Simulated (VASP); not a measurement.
Consider the following.

```xyz
3
Lattice="0.0000 2.6802 2.6802 2.6802 0.0000 2.6802 2.6802 2.6802 0.0000" Properties=species:S:1:pos:R:3 pbc="T T T"
Si     1.3401     1.3401     1.3401
Si     4.0203     4.0203     4.0203
Ni     0.0000     0.0000     0.0000
```

Calculation: optB88-vdW, VASP's PBE PAW potentials (set 64) (plane waves; VASP). Numerical set-up: 520 eV cut-off, 10×10×10 Γ-centred mesh, first-order Methfessel-Paxton smearing of 0.10 eV, potentials Si Ni.

The job: NiSi2 (fluorite), 3 atoms, optB88-vdW, static run, 520 eV, 10×10×10 Γ-centred mesh. Roughly how much core time does it take on a busy server core?

About 30 core-seconds (one run on a shared machine, a rough figure). It had 47 irreducible k-points, 13 bands, up to 1056 plane waves and 15 electronic steps.

The compound is NiSi2 in the fluorite structure. This cell is one point of a volume scan, at 0.94 of the reference volume.
